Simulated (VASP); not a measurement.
# Which magnetic order does MnF2 take?, part 2 of 5

Aim: compare collinear orders of MnF2. The start is a cell from a database of measured crystal structures.

VASP 6.6.1, plane waves and PAW; the level of theory is named at each step.

Still holding for the runs below: The magnetic state follows from one typed start and may not be the lowest.

So far, largest spin moment in the PAW sphere (μB): step 2 (magnetic order, 6 atoms, start order ferro) 4.69.

### Step 3. Magnetic order, 6 atoms, start order antiferro

This step: PBE, DFT+U (Mn d 4 eV), spin-polarised, from moments of both signs; plane waves and PAW (Mn_pv, F) (VASP 6.6.1).

File INCAR:

```
SYSTEM = MnF2
PREC = Accurate
ENCUT = 480
EDIFF = 1E-06
NELM = 150
ISMEAR = -1
SIGMA = 0.02
LREAL = .FALSE.
ALGO = Normal
GGA = PE
NBANDS = 36
ISPIN = 2
MAGMOM = 4.5 -4.5 0 0 0 0
LDAU = .TRUE.
LDAUTYPE = 2
LDAUL = 2 -1
LDAUU = 4 0
LDAUJ = 0 0
LDAUPRINT = 1
LASPH = .TRUE.
LMAXMIX = 4
LORBIT = 11
LWAVE = .FALSE.
LCHARG = .TRUE.
KPAR = 4
AMIX = 0.2
BMIX = 1E-04
AMIX_MAG = 0.8
BMIX_MAG = 1E-04
```

File POSCAR:

```
MnF2
1.0
    4.8738000000      0.0000000000      0.0000000000
    0.0000000000      4.8738000000      0.0000000000
    0.0000000000      0.0000000000      3.3107000000
Mn F
2 4
Direct
    0.0000000000      0.0000000000      0.0000000000
    0.5000000000      0.5000000000      0.5000000000
    0.3053000000      0.3053000000      0.0000000000
    0.1947000000      0.8053000000      0.5000000000
    0.6947000000      0.6947000000      0.0000000000
    0.8053000000      0.1947000000      0.5000000000
```

File KPOINTS:

```
Automatic mesh
0
Gamma
6 6 10
0 0 0
```

The projector-augmented-wave data sets are Mn_pv and F (PBE family, release 64).

On the command line:

```sh
$ mpirun -np 4 vasp_std
```

What it wrote:

```text
[... set-up lines as in an earlier step ...]
 entering main loop
       N       E                     dE             d eps       ncg     rms          rms(c)
DAV:   1     0.678805562387E+03    0.67881E+03   -0.29727E+04  8896   0.161E+03
DAV:   2     0.253415571591E+02   -0.65346E+03   -0.62055E+03  9352   0.485E+02
DAV:   3    -0.370867092756E+02   -0.62428E+02   -0.61821E+02  9440   0.163E+02
DAV:   4    -0.382553632721E+02   -0.11687E+01   -0.11666E+01  9544   0.244E+01
DAV:   5    -0.382703130158E+02   -0.14950E-01   -0.14949E-01  9236   0.292E+00    0.213E+01
DAV:   6    -0.384043706480E+02   -0.13406E+00   -0.65525E+00 10060   0.194E+01    0.171E+01
DAV:   7    -0.378341595550E+02    0.57021E+00   -0.49315E+00 10480   0.170E+01    0.139E+01
DAV:   8    -0.376032475446E+02    0.23091E+00   -0.13912E+00  9452   0.161E+01    0.566E+00
DAV:   9    -0.378377150626E+02   -0.23447E+00   -0.32887E-01  9684   0.815E+00    0.268E+00
DAV:  10    -0.378465189648E+02   -0.88039E-02   -0.12447E-01  9428   0.231E+00    0.103E+00
DAV:  11    -0.378473925227E+02   -0.87356E-03   -0.13327E-02  9144   0.134E+00    0.376E-01
DAV:  12    -0.378480239835E+02   -0.63146E-03   -0.12585E-02  9000   0.737E-01    0.256E-01
DAV:  13    -0.378476976475E+02    0.32634E-03   -0.95835E-04  9088   0.286E-01    0.209E-01
DAV:  14    -0.378472954926E+02    0.40215E-03   -0.14093E-03  9120   0.221E-01    0.499E-02
DAV:  15    -0.378472830803E+02    0.12412E-04   -0.22983E-04  9472   0.893E-02    0.144E-02
DAV:  16    -0.378472831910E+02   -0.11071E-06   -0.48646E-06  9028   0.179E-02
   1 F= -.37847283E+02 E0= -.37847283E+02  d E =-.126226E-12  mag=     0.0000
```

The job ended after 34 s (4 MPI ranks of Intel Xeon Platinum 8559C (Emerald Rapids), shared host; peak memory 1.3 GiB).

OUTCAR, selected parts (step 3):

```text
 Found     60 irreducible k-points:

   NELECT =      54.0000    total number of electrons

atom =   1  type =  1  l = 2

 onsite density matrix

spin component  1

  0.9704  0.0000 -0.0189  0.0000 -0.0000
  0.0000  0.9651  0.0000 -0.0167  0.0000
 -0.0189  0.0000  0.9595  0.0000  0.0000
  0.0000 -0.0167  0.0000  0.9651  0.0000
 -0.0000  0.0000  0.0000  0.0000  0.9485

spin component  2

  0.0451  0.0000 -0.0252  0.0000 -0.0000
  0.0000  0.0371  0.0000 -0.0216  0.0000
 -0.0252  0.0000  0.0317  0.0000 -0.0000
  0.0000 -0.0216  0.0000  0.0371  0.0000
 -0.0000  0.0000 -0.0000  0.0000  0.0135

 occupancies and eigenvectors

  o =  0.0123  v =  0.0000  0.0000  0.0000  0.0000  0.0000 -0.6089  0.0000 -0.7933  0.0000 -0.0000      0.0000  0.0000  0.0000  0.0000  0.0000  0.0000  0.0000  0.0000  0.0000  0.0000
  o =  0.0135  v =  0.0000  0.0000  0.0000  0.0000  0.0000 -0.0000 -0.0000 -0.0000 -0.0000  1.0000      0.0000  0.0000  0.0000  0.0000  0.0000  0.0000  0.0000  0.0000  0.0000  0.0000
  o =  0.0156  v =  0.0000  0.0000  0.0000  0.0000  0.0000  0.0000  0.7071  0.0000  0.7071  0.0000      0.0000  0.0000  0.0000  0.0000  0.0000  0.0000  0.0000  0.0000  0.0000  0.0000
  o =  0.0587  v =  0.0000  0.0000  0.0000  0.0000  0.0000 -0.0000 -0.7071  0.0000  0.7071 -0.0000      0.0000  0.0000  0.0000  0.0000  0.0000  0.0000  0.0000  0.0000  0.0000  0.0000
  o =  0.0645  v =  0.0000  0.0000  0.0000  0.0000  0.0000 -0.7933  0.0000  0.6089 -0.0000 -0.0000      0.0000  0.0000  0.0000  0.0000  0.0000  0.0000  0.0000  0.0000  0.0000  0.0000
  o =  0.9453  v = -0.6020  0.0000 -0.7985  0.0000 -0.0000  0.0000  0.0000  0.0000  0.0000  0.0000      0.0000  0.0000  0.0000  0.0000  0.0000  0.0000  0.0000  0.0000  0.0000  0.0000
  o =  0.9485  v =  0.0000 -0.7071  0.0000 -0.7071  0.0000  0.0000  0.0000  0.0000  0.0000  0.0000      0.0000  0.0000  0.0000  0.0000  0.0000  0.0000  0.0000  0.0000  0.0000  0.0000
  o =  0.9485  v =  0.0000 -0.0000  0.0000  0.0000 -1.0000  0.0000  0.0000  0.0000  0.0000  0.0000      0.0000  0.0000  0.0000  0.0000  0.0000  0.0000  0.0000  0.0000  0.0000  0.0000
  o =  0.9818  v =  0.0000 -0.7071  0.0000  0.7071  0.0000  0.0000  0.0000  0.0000  0.0000  0.0000      0.0000  0.0000  0.0000  0.0000  0.0000  0.0000  0.0000  0.0000  0.0000  0.0000
  o =  0.9846  v = -0.7985  0.0000  0.6020  0.0000  0.0000  0.0000  0.0000  0.0000  0.0000  0.0000      0.0000  0.0000  0.0000  0.0000  0.0000  0.0000  0.0000  0.0000  0.0000  0.0000

atom =   2  type =  1  l = 2

 onsite density matrix

spin component  1

  0.0451  0.0000  0.0252  0.0000 -0.0000
  0.0000  0.0371  0.0000  0.0216  0.0000
  0.0252  0.0000  0.0317  0.0000 -0.0000
  0.0000  0.0216  0.0000  0.0371  0.0000
 -0.0000  0.0000 -0.0000  0.0000  0.0135

spin component  2

  0.9704  0.0000  0.0189  0.0000 -0.0000
  0.0000  0.9651  0.0000  0.0167  0.0000
  0.0189  0.0000  0.9595  0.0000  0.0000
  0.0000  0.0167  0.0000  0.9651  0.0000
 -0.0000  0.0000  0.0000  0.0000  0.9485

 occupancies and eigenvectors

  o =  0.0123  v = -0.6089  0.0000  0.7933  0.0000  0.0000  0.0000  0.0000  0.0000  0.0000  0.0000      0.0000  0.0000  0.0000  0.0000  0.0000  0.0000  0.0000  0.0000  0.0000  0.0000
  o =  0.0135  v = -0.0000 -0.0000  0.0000  0.0000 -1.0000  0.0000  0.0000  0.0000  0.0000  0.0000      0.0000  0.0000  0.0000  0.0000  0.0000  0.0000  0.0000  0.0000  0.0000  0.0000
  o =  0.0156  v =  0.0000 -0.7071  0.0000  0.7071  0.0000  0.0000  0.0000  0.0000  0.0000  0.0000      0.0000  0.0000  0.0000  0.0000  0.0000  0.0000  0.0000  0.0000  0.0000  0.0000
  o =  0.0587  v =  0.0000 -0.7071  0.0000 -0.7071  0.0000  0.0000  0.0000  0.0000  0.0000  0.0000      0.0000  0.0000  0.0000  0.0000  0.0000  0.0000  0.0000  0.0000  0.0000  0.0000
  o =  0.0645  v = -0.7933  0.0000 -0.6089  0.0000  0.0000  0.0000  0.0000  0.0000  0.0000  0.0000      0.0000  0.0000  0.0000  0.0000  0.0000  0.0000  0.0000  0.0000  0.0000  0.0000
  o =  0.9453  v =  0.0000  0.0000  0.0000  0.0000  0.0000 -0.6020  0.0000  0.7985  0.0000 -0.0000      0.0000  0.0000  0.0000  0.0000  0.0000  0.0000  0.0000  0.0000  0.0000  0.0000
  o =  0.9485  v =  0.0000  0.0000  0.0000  0.0000  0.0000  0.0000  0.7071  0.0000 -0.7071 -0.0000      0.0000  0.0000  0.0000  0.0000  0.0000  0.0000  0.0000  0.0000  0.0000  0.0000
  o =  0.9485  v =  0.0000  0.0000  0.0000  0.0000  0.0000  0.0000  0.0000  0.0000  0.0000  1.0000      0.0000  0.0000  0.0000  0.0000  0.0000  0.0000  0.0000  0.0000  0.0000  0.0000
  o =  0.9818  v =  0.0000  0.0000  0.0000  0.0000  0.0000  0.0000 -0.7071  0.0000 -0.7071  0.0000      0.0000  0.0000  0.0000  0.0000  0.0000  0.0000  0.0000  0.0000  0.0000  0.0000
  o =  0.9846  v =  0.0000  0.0000  0.0000  0.0000  0.0000 -0.7985  0.0000 -0.6020  0.0000  0.0000      0.0000  0.0000  0.0000  0.0000  0.0000  0.0000  0.0000  0.0000  0.0000  0.0000

 E-fermi :   1.9791

 spin component 1
 k-point     1 :       0.0000    0.0000    0.0000
  band No.  band energies     occupation
    ...
     23      -0.4757      1.00000
     24      -0.3013      1.00000
     25      -0.0240      1.00000
     26       0.9773      1.00000
     27       1.4062      1.00000
     28       5.0064      0.00000
     29       6.9722      0.00000
     30       7.5653      0.00000
     31       7.6264      0.00000
     32       8.3567      0.00000
    ...

 k-point     2 :       0.1667    0.0000    0.0000
  band No.  band energies     occupation
    ...
     23      -0.4530      1.00000
     24      -0.2859      1.00000
     25      -0.0011      1.00000
     26       1.0623      1.00000
     27       1.4156      1.00000
     28       5.3272      0.00000
     29       6.9886      0.00000
     30       7.5603      0.00000
     31       7.6172      0.00000
     32       8.3223      0.00000
    ...

 k-point     3 :       0.3333    0.0000    0.0000
  band No.  band energies     occupation
    ...
     23      -0.4180      1.00000
     24      -0.2587      1.00000
     25       0.0321      1.00000
     26       1.2158      1.00000
     27       1.4343      1.00000
     28       6.1429      0.00000
     29       7.0226      0.00000
     30       7.5497      0.00000
     31       7.5986      0.00000
     32       8.2039      0.00000
    ...

 k-point     4 :       0.5000    0.0000    0.0000
  band No.  band energies     occupation
    ...
     23      -0.4033      1.00000
     24      -0.2466      1.00000
     25       0.0453      1.00000
     26       1.2864      1.00000
     27       1.4436      1.00000
     28       6.9152      0.00000
     29       7.0807      0.00000
     30       7.5441      0.00000
     31       7.5893      0.00000
     32       7.6293      0.00000
    ...

  Total        1.6889673      1.6889673      1.9433796      0.0000000      0.0000000      0.0000000
  in kB       34.4093597     34.4093597     39.5925049      0.0000000      0.0000000      0.0000000
  external PRESSURE =      36.1370748 kB  Pullay stress =       0.0000000 kB

 POSITION                                       TOTAL-FORCE (eV/Angst)
 -----------------------------------------------------------------------------------
      0.00000      0.00000      0.00000         0.000000      0.000000      0.000000
      2.43690      2.43690      1.65535         0.000000      0.000000      0.000000
      1.48797      1.48797      0.00000        -0.052079     -0.052079      0.000000
      0.94893      3.92487      1.65535         0.052079     -0.052079      0.000000
      3.38583      3.38583      0.00000         0.052079      0.052079     -0.000000
      3.92487      0.94893      1.65535        -0.052079      0.052079     -0.000000
 -----------------------------------------------------------------------------------
    total drift:                                0.000000      0.000000      0.000000

  FREE ENERGIE OF THE ION-ELECTRON SYSTEM (eV)
  ---------------------------------------------------
  free  energy   TOTEN  =       -37.8472831910 eV

  energy  without entropy=      -37.8472831910  energy(sigma->0) =      -37.84728319

 total charge
# of ion       s       p       d       tot
------------------------------------------
    1        0.163   6.147   4.955  11.265
    2        0.163   6.147   4.955  11.265
    3        1.740   4.380   0.000   6.119
    4        1.740   4.380   0.000   6.119
    5        1.740   4.380   0.000   6.119
    6        1.740   4.380   0.000   6.119
--------------------------------------------------
tot          7.286  29.812   9.910  47.008

 magnetization (x)
# of ion       s       p       d       tot
------------------------------------------
    1        0.019   0.018   4.634   4.671
    2       -0.019  -0.018  -4.634  -4.671
    3       -0.002  -0.016   0.000  -0.018
    4        0.002   0.016   0.000   0.018
    5       -0.002  -0.016   0.000  -0.018
    6        0.002   0.016   0.000   0.018
--------------------------------------------------
tot         -0.000   0.000   0.000   0.000

[... 9 parts as in an earlier step ...]

[... 6 further parts left out ...]
```

This step gave:

```yaml
free_energy_toten: -37.85 eV
fermi_energy: 1.979 eV
gap_on_the_k_mesh: 3.563 eV
least_direct_gap_on_the_k_mesh: 3.600 eV
```

Spin moment in the PAW sphere by atom:

```
atom  spin moment in the PAW sphere (μB)
 Mn1                                4.67
 Mn2                               -4.67
  F3                               -0.02
  F4                                0.02
  F5                               -0.02
  F6                                0.02
```

Force by atom:

```
atom  x (eV/Å)  y (eV/Å)  z (eV/Å)    size
 Mn1    0.0000    0.0000    0.0000  0.0000
 Mn2    0.0000    0.0000    0.0000  0.0000
  F3   -0.0521   -0.0521    0.0000  0.0737
  F4    0.0521   -0.0521    0.0000  0.0737
  F5    0.0521    0.0521    0.0000  0.0737
  F6   -0.0521    0.0521    0.0000  0.0737
```

Spin density in the ab plane at fractional z = 0.000, with atoms of Mn and F within 0.2 Å of it.

Ten even steps from '_' (-0.1 e/Å³) to '@' (6.8 e/Å³), each cell a mean:
```
##--____________________..++
..________________________..
____________________________
____________________________
____________________________
____________________________
____________________________
____________________________
____________________________
____________________________
____________________________
==::______________________--
@@==..__________________::##
```
Columns run along a (4.9 Å), rows up along b (4.9 Å). Atoms in or near the plane, at fractional coordinates: Mn at (0.00, 0.00), F at (0.31, 0.31), F at (0.69, 0.69).

Valence density in the ab plane at fractional z = 0.000, with atoms of Mn and F within 0.2 Å of it. It is the smooth field of the valence electrons, not physical close to the nuclei.

Ten steps, logarithmic in the rise over the least value, from '_' (0 e/Å³) to '@' (16 e/Å³), each cell a mean:
```
@@##==..____________..::**%%
**==::__________::----::--++
::..__________::==####++::::
______________--**@@@@**--..
______________::++%%%%**::__
______________..--++++--..__
____..::--::............____
__..--++##**--..____________
__..==##@@%%++..____________
....==##%%##==..____________
==----==++==::__________..--
%%**--::::..__________..==##
@@%%++..______________::**@@
```
Columns run along a (4.9 Å), rows up along b (4.9 Å). Atoms in or near the plane, at fractional coordinates: Mn at (0.00, 0.00), F at (0.31, 0.31), F at (0.69, 0.69).

The largest moment at the end is 4.67 μB, and the moments of the cell sum to 0.00 μB.

### Step 4. Magnetic order, 12 atoms, start order antiferro q=(1/2,1/2,1/2)

System of this step: MnF2. The structure is tetragonal, space group P4_2/mnm (No. 136). Conventional cell: a = 4.874 Å, b = 4.874 Å, c = 3.311 Å, α = 90.00°, β = 90.00°, γ = 90.00°. Nearest to Mn lie 6 F at 2.10 to 2.13 Å. Nearest to F lie 3 Mn at 2.10 to 2.13 Å. Farther neighbours and most contacts between anions are not listed.

INCAR, as its differences from that of step 3:

```diff
@@ -10,5 +10,5 @@
 GGA = PE
-NBANDS = 36
+NBANDS = 70
 ISPIN = 2
-MAGMOM = 4.5 -4.5 0 0 0 0
+MAGMOM = 4.5 -4.5 4.5 -4.5 0 0 0 0 0 0 0 0
 LDAU = .TRUE.
@@ -23,3 +23,3 @@
 LWAVE = .FALSE.
-LCHARG = .TRUE.
+LCHARG = .FALSE.
 KPAR = 4
```

File POSCAR:

```
MnF2
1.0
    9.7476000000      0.0000000000      0.0000000000
    4.8738000000      4.8738000000      0.0000000000
    4.8738000000      0.0000000000      3.3107000000
Mn F
4 8
Direct
    0.0000000000      0.0000000000      0.0000000000
    0.5000000000      0.0000000000      0.0000000000
    0.7500000000      0.5000000000      0.5000000000
    0.2500000000      0.5000000000      0.5000000000
    0.0000000000      0.3053000000      0.0000000000
    0.5000000000      0.3053000000      0.0000000000
    0.4447000000      0.8053000000      0.5000000000
    0.9447000000      0.8053000000      0.5000000000
    0.0000000000      0.6947000000      0.0000000000
    0.5000000000      0.6947000000      0.0000000000
    0.0553000000      0.1947000000      0.5000000000
    0.5553000000      0.1947000000      0.5000000000
```

File KPOINTS:

```
Automatic mesh
0
Gamma
6 6 12
0 0 0
```

On the command line:

```sh
$ mpirun -np 4 vasp_std
```

What it wrote:

```text
[banner, memory and clock lines left out]
running    4 mpi-ranks, on    1 nodes
[...]
LDA part: xc-table for (Slater+PW92), standard interpolation
 POSCAR, INCAR and KPOINTS ok, starting setup
[...]
entering main loop
       N       E                     dE             d eps       ncg     rms          rms(c)
DAV:   1     0.148559833466E+04    0.14856E+04   -0.57426E+04 16960   0.166E+03
DAV:   2     0.965591686882E+02   -0.13890E+04   -0.12749E+04 17056   0.511E+02
DAV:   3    -0.715245837335E+02   -0.16808E+03   -0.16539E+03 17482   0.192E+02
DAV:   4    -0.764455441910E+02   -0.49210E+01   -0.48985E+01 18328   0.343E+01
[...]
DAV:  16    -0.756593529450E+02    0.47444E-05   -0.64835E-05 17080   0.372E-02    0.398E-02
DAV:  17    -0.756593469984E+02    0.59466E-05   -0.25143E-05 17670   0.243E-02    0.934E-03
DAV:  18    -0.756593468559E+02    0.14256E-06   -0.69252E-07 10390   0.435E-03
   1 F= -.75659347E+02 E0= -.75659347E+02  d E =-.790416E-14  mag=     0.0000
```

It took 7.1 min on 4 MPI ranks; peak memory 3.9 GiB.

Parts of OUTCAR (step 4):

```text
  Total        3.6353466      3.6353466      4.1992384      0.0000000      0.0000000      0.0000000
  in kB       37.0314885     37.0314885     42.7755776      0.0000000      0.0000000      0.0000000
  external PRESSURE =      38.9461849 kB  Pullay stress =       0.0000000 kB

 POSITION                                       TOTAL-FORCE (eV/Angst)
 -----------------------------------------------------------------------------------
      0.00000      0.00000      0.00000         0.000000      0.000000      0.039593
      4.87380      0.00000      0.00000         0.000000      0.000000      0.039593
     12.18450      2.43690      1.65535         0.000000      0.000000      0.039593
      7.31070      2.43690      1.65535         0.000000      0.000000      0.039593
      1.48797      1.48797      0.00000        -0.047708     -0.047708     -0.019797
      6.36177      1.48797      0.00000        -0.047708     -0.047708     -0.019797
     10.69653      3.92487      1.65535         0.047708     -0.047708     -0.019797
     15.57033      3.92487      1.65535         0.047708     -0.047708     -0.019797
      3.38583      3.38583      0.00000         0.047708      0.047708     -0.019797
      8.25963      3.38583      0.00000         0.047708      0.047708     -0.019797
      3.92487      0.94893      1.65535        -0.047708      0.047708     -0.019797
      8.79867      0.94893      1.65535        -0.047708      0.047708     -0.019797
 -----------------------------------------------------------------------------------
    total drift:                                0.000000     -0.000000     -0.000005

  FREE ENERGIE OF THE ION-ELECTRON SYSTEM (eV)
  ---------------------------------------------------
  free  energy   TOTEN  =       -75.6593468559 eV

  energy  without entropy=      -75.6593468559  energy(sigma->0) =      -75.65934686

 magnetization (x)
# of ion       s       p       d       tot
------------------------------------------
    1        0.020   0.019   4.639   4.678
    2       -0.020  -0.019  -4.639  -4.678
    3        0.020   0.019   4.639   4.678
    4       -0.020  -0.019  -4.639  -4.678
    5        0.002   0.017   0.000   0.019
    6       -0.002  -0.017   0.000  -0.019
    7        0.002   0.017   0.000   0.019
    8       -0.002  -0.017   0.000  -0.019
    9        0.002   0.017   0.000   0.019
   10       -0.002  -0.017   0.000  -0.019
   11        0.002   0.017   0.000   0.019
   12       -0.002  -0.017   0.000  -0.019
--------------------------------------------------
tot          0.000   0.000  -0.000  -0.000

[... 3 further parts left out ...]
[key lines of the parts left out:]
E-fermi :   2.2410
```

The largest moment at the end is 4.68 μB, and the moments of the cell sum to 0.00 μB.

(Part 2 of 5 ends here.)

[Lines on the potential files, build, host, timing and source positions are cut from VASP's logs without a mark.]

[Logs are printed without paths, hosts, clocks, repeated set-up lines and the standing remarks that a program may print on its own settings, such as how far it seeks lower states.]

[Hosts, paths, dates, database ids (printed as entryN), source tags and the programs' standing remarks are cut or masked in the printed files.]

[Runs that stopped without an error message from VASP are left out.]

[In band tables of VASP the shares of atoms and orbitals are scaled to a sum of 1 inside the atoms' spheres.]
